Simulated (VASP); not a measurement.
All values below come from r2SCAN meta-GGA, VASP's PBE PAW potentials (set 64) (plane waves; VASP).

VASP input:

### KPOINTS
```
Regular mesh
0
G
  10 10 10
0 0 0
```

POSCAR:
```
GdS
1
    0.0000000000     2.7956000000     2.7956000000
    2.7956000000     0.0000000000     2.7956000000
    2.7956000000     2.7956000000     0.0000000000
Gd S
1 1
Direct
  0.0000000000   0.0000000000   0.0000000000
  0.5000000000   0.5000000000   0.5000000000
```

### INCAR
```
# general
SYSTEM =GdS
PREC   =Accurate
ENCUT  =400   # plane-wave cut-off (eV)
LREAL  =.FALSE.
LASPH  =.TRUE.

# electronic loop
EDIFF  =1E-6
NELM   =100   # most electronic steps
ALGO   =Normal   # blocked Davidson
LMAXMIX=6
LMIXTAU=.TRUE.

# smearing
ISMEAR =1   # Methfessel-Paxton
SIGMA  =0.1

# functional
METAGGA=R2SCAN

# spin
ISPIN  =2   # spin-polarised

# ions
IBRION =2   # conjugate gradients
NSW    =60   # most ionic steps
ISIF   =3
EDIFFG =-0.01

# output
LWAVE  =.FALSE.
LCHARG =.FALSE.
LORBIT =10
```

POTCAR, in this order: Gd_3 S (PBE.64 set). Program: vasp_std. The INCAR's line for the starting moments, which are close to zero, is left out here.

What VASP printed:

### OUTCAR
```
 ion  position               nearest neighbor table
   1  0.000  0.000  0.000-   2 2.80   2 2.80   2 2.80   2 2.80   2 2.80   2 2.80
   2  0.500  0.500  0.500-   1 2.80   1 2.80   1 2.80   1 2.80   1 2.80   1 2.80
  LATTYP: Found a face centered cubic cell.
 ALAT       =     5.5912000000
 Subroutine PRICEL returns:
 Original cell was already a primitive cell.
 Subroutine GETGRP returns: Found 48 space group operations
The static configuration has the point symmetry O_h .
The dynamic configuration has the point symmetry O_h .
The overall configuration has the point symmetry O_h .
 Subroutine INISYM returns: Found 48 space group operations
 Subroutine IBZKPT returns following result:
 Found     47 irreducible k-points:

 Following reciprocal coordinates:
            Coordinates               Weight
  0.000000  0.000000  0.000000      1.000000
  0.100000  0.000000  0.000000      8.000000
  0.200000  0.000000  0.000000      8.000000
  0.300000  0.000000  0.000000      8.000000
  0.400000  0.000000  0.000000      8.000000
  0.500000  0.000000  0.000000      4.000000
  0.100000  0.100000  0.000000      6.000000
  0.200000  0.100000  0.000000     24.000000
...
```

**OSZICAR**
```
       N       E                     dE             d eps       ncg     rms          rms(c)
DAV:   1     0.893644289181E+01    0.89364E+01   -0.60297E+03  2076   0.984E+02
DAV:   2    -0.429718728260E+02   -0.51908E+02   -0.47447E+02  2643   0.197E+02
DAV:   3    -0.456938502978E+02   -0.27220E+01   -0.26258E+01  2839   0.371E+01
DAV:   4    -0.457416305857E+02   -0.47780E-01   -0.46543E-01  2997   0.449E+00
DAV:   5    -0.457429852556E+02   -0.13547E-02   -0.12898E-02  2888   0.473E-01    0.241E+01
DAV:   6    -0.431639236203E+02    0.25791E+01   -0.12290E+00  2530   0.103E+01    0.144E+01
DAV:   7    -0.432274058598E+02   -0.63482E-01   -0.41723E-01  2500   0.598E+00    0.257E+00
DAV:   8    -0.431858999756E+02    0.41506E-01   -0.37326E-01  2315   0.700E+00    0.105E+00
DAV:   9    -0.431527397156E+02    0.33160E-01   -0.34113E-01  2446   0.494E+00    0.170E+00
DAV:  10    -0.432183154709E+02   -0.65576E-01   -0.99580E-02  2413   0.280E+00    0.343E-01
DAV:  11    -0.432188851885E+02   -0.56972E-03   -0.15439E-03  2984   0.323E-01    0.209E-01
DAV:  12    -0.432186284150E+02    0.25677E-03   -0.19800E-04  2506   0.129E-01    0.976E-02
DAV:  13    -0.432190119754E+02   -0.38356E-03   -0.29692E-04  2377   0.166E-01    0.250E-02
DAV:  14    -0.432190102100E+02    0.17654E-05   -0.10283E-05  2943   0.302E-02    0.682E-03
DAV:  15    -0.432190110469E+02   -0.83695E-06   -0.25029E-07  1621   0.503E-03
   1 F= -.43219011E+02 E0= -.43218764E+02  d E =-.432190E+02  mag=     0.0000
       N       E                     dE             d eps       ncg     rms          rms(c)
DAV:   1    -0.432380098120E+02   -0.19000E-01   -0.48945E-01  2110   0.569E+00    0.141E+00
DAV:   2    -0.432226792610E+02    0.15331E-01   -0.25818E-02  2251   0.129E+00    0.627E-01
DAV:   3    -0.432187747913E+02    0.39045E-02   -0.10701E-02  2346   0.917E-01    0.371E-01
DAV:   4    -0.432190544194E+02   -0.27963E-03   -0.39964E-04  2624   0.199E-01    0.282E-01
DAV:   5    -0.432186811561E+02    0.37326E-03   -0.45433E-04  2637   0.197E-01    0.585E-02
DAV:   6    -0.432190616858E+02   -0.38053E-03   -0.39824E-04  2483   0.197E-01    0.248E-02
DAV:   7    -0.432190359938E+02    0.25692E-04   -0.53586E-05  2418   0.657E-02    0.140E-02
DAV:   8    -0.432190536998E+02   -0.17706E-04   -0.24403E-06  2604   0.159E-02    0.545E-03
DAV:   9    -0.432190517415E+02    0.19583E-05   -0.21799E-06  2399   0.133E-02    0.154E-03
DAV:  10    -0.432190622313E+02   -0.10490E-04   -0.69703E-07  1268   0.919E-03    0.595E-04
DAV:  11    -0.432190597876E+02    0.24437E-05   -0.64519E-08  1232   0.256E-03    0.553E-04
DAV:  12    -0.432190596745E+02    0.11310E-06   -0.51064E-09  1211   0.716E-04
   2 F= -.43219060E+02 E0= -.43218791E+02  d E =-.486276E-04  mag=    -0.0000
       N       E                     dE             d eps       ncg     rms          rms(c)
DAV:   1    -0.432251208510E+02   -0.60611E-02   -0.11990E-01  2104   0.282E+00    0.691E-01
DAV:   2    -0.432213755904E+02    0.37453E-02   -0.63656E-03  2224   0.639E-01    0.310E-01
DAV:   3    -0.432205027661E+02    0.87282E-03   -0.26174E-03  2272   0.453E-01    0.182E-01
DAV:   4    -0.432205214717E+02   -0.18706E-04   -0.98503E-05  2702   0.982E-02    0.137E-01
DAV:   5    -0.432204808117E+02    0.40660E-04   -0.11321E-04  2674   0.974E-02    0.286E-02
DAV:   6    -0.432204945199E+02   -0.13708E-04   -0.99521E-05  2462   0.973E-02    0.118E-02
DAV:   7    -0.432205209790E+02   -0.26459E-04   -0.12518E-05  2396   0.317E-02    0.668E-03
DAV:   8    -0.432205140303E+02    0.69487E-05   -0.62626E-07  1453   0.842E-03    0.239E-03
DAV:   9    -0.432205158893E+02   -0.18590E-05   -0.45561E-07  1324   0.609E-03    0.674E-04
DAV:  10    -0.432205112487E+02    0.46407E-05   -0.15911E-07  1202   0.454E-03    0.137E-04
DAV:  11    -0.432205126769E+02   -0.14283E-05   -0.13247E-08  1163   0.109E-03    0.261E-04
DAV:  12    -0.432205125749E+02    0.10203E-06   -0.29218E-09  1139   0.368E-04
   3 F= -.43220513E+02 E0= -.43220254E+02  d E =-.150153E-02  mag=     0.0000
```

**OUTCAR**
```
------------------------ aborting loop because EDIFF is reached ----------------------------------------
  FORCE on cell =-STRESS in cart. coord.  units (eV):
  Direction    XX          YY          ZZ          XY          YZ          ZX
  --------------------------------------------------------------------------------------
  Total       -0.0000907     -0.0000907     -0.0000907      0.0000000      0.0000000      0.0000000
  in kB       -0.0033601     -0.0033601     -0.0033601      0.0000000      0.0000000      0.0000000
  external PRESSURE =      -0.0033601 kB  Pullay stress =       0.0000000 kB
  volume of cell :       43.24
      direct lattice vectors                 reciprocal lattice vectors
     0.000000000  2.785841724  2.785841724    -0.179478969  0.179478969  0.179478969
     2.785841724  0.000000000  2.785841724     0.179478969 -0.179478969  0.179478969
     2.785841724  2.785841724  0.000000000     0.179478969  0.179478969 -0.179478969
 POSITION                                       TOTAL-FORCE (eV/Angst)
 -----------------------------------------------------------------------------------
      0.00000      0.00000      0.00000        -0.000000     -0.000000     -0.000000
      2.78584      2.78584      2.78584         0.000000      0.000000      0.000000
 -----------------------------------------------------------------------------------
    total drift:                                0.000000      0.000000      0.000000
  FREE ENERGIE OF THE ION-ELECTRON SYSTEM (eV)
  ---------------------------------------------------
  free  energy   TOTEN  =       -43.2205125749 eV

  energy  without entropy=      -43.2197358342  energy(sigma->0) =      -43.22025366

 total charge

# of ion       s       p       d       tot
------------------------------------------
    1        0.211   6.381   1.303   7.895
    2        1.302   2.495   0.000   3.798
--------------------------------------------------
tot          1.513   8.876   1.303  11.693

 magnetization (x)

# of ion       s       p       d       tot
------------------------------------------
    1        0.000  -0.000  -0.000  -0.000
    2        0.000   0.000   0.000   0.000
--------------------------------------------------
tot          0.000   0.000  -0.000  -0.000

 reached required accuracy - stopping structural energy minimisation
```
(Selected blocks of OUTCAR.)

File CONTCAR:
```
GdS
   1.00000000000000
     0.0000000000000000    2.7858417239129674    2.7858417239129674
     2.7858417239129674    0.0000000000000000    2.7858417239129674
     2.7858417239129674    2.7858417239129674    0.0000000000000000
  Gd              S
     1     1
Direct
     0.0000000000000000    0.0000000000000000    0.0000000000000000
     0.5000000000000000    0.5000000000000000    0.5000000000000000
```

The 4f electrons are frozen in the core of the lanthanide potential, so the 4f levels and their magnetism are missing. The run allows spin polarisation but starts from almost no moment, so its zero final moment doesn't rule out a magnetic state of the valence electrons.

The structure comes from a computed database's GdS entry (Fm-3m); how it stands against other phases isn't given here. This run relaxes it. Symmetry was kept, so distortions that lower it aren't found.
